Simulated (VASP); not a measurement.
Given:

```xyz
12
Lattice="2.5267 0.0000 0.0000 0.0000 2.5267 0.0000 0.0000 0.0000 25.7460" Properties=species:S:1:pos:R:3 pbc="T T T"
C      0.6317     1.2633     7.9598
C      0.6317     0.0000     8.8531
C      1.8950     0.0000     9.7464
C      1.8950     1.2633    10.6397
C      0.6317     1.2633    11.5330
C      0.6317     0.0000    12.4263
C      1.8950     0.0000    13.3197
C      1.8950     1.2633    14.2130
C      0.6317     1.2633    15.1063
C      0.6317     0.0000    15.9996
C      1.8950     0.0000    16.8929
C      1.8950     1.2633    17.7862
```

Computed with PBE GGA, VASP's PBE PAW potentials (set 64) (plane waves; VASP). Numerical set-up: PREC = Normal, EDIFF = 1E-5, 450 eV cut-off, 11×11×1 Γ-centred mesh, first-order Methfessel-Paxton smearing of 0.10 eV, potentials C.

Question: The ions are relaxed. What does this cell relax into?

Answer: 
```xyz
12
Lattice="2.5267 0.0000 0.0000 0.0000 2.5267 0.0000 0.0000 0.0000 25.7460" Properties=species:S:1:pos:R:3 pbc="T T T"
C      0.6317     1.2633     8.0362
C      0.6317     0.0000     8.8254
C      1.8950     0.0000     9.7531
C      1.8950     1.2633    10.6356
C      0.6317     1.2633    11.5332
C      0.6317     0.0000    12.4255
C      1.8950     0.0000    13.3205
C      1.8950     1.2633    14.2128
C      0.6317     1.2633    15.1104
C      0.6317     0.0000    15.9929
C      1.8950     0.0000    16.9206
C      1.8950     1.2633    17.7098
```

Question: How much energy does the relaxation gain?

Answer: The energy (σ→0) changes by -20.4 meV/atom, in 16 ionic steps.

The cell is a thin slab with vacuum, built from C (diamond): (100) face, run without spin polarisation. Its 1×1 surface cell has one atom per layer, so the surface atoms can't pair into the dimers of the real, 2×1 reconstructed surface. The result is the relaxed unreconstructed surface, not the ground state, and the energy gain leaves out that of dimerisation.
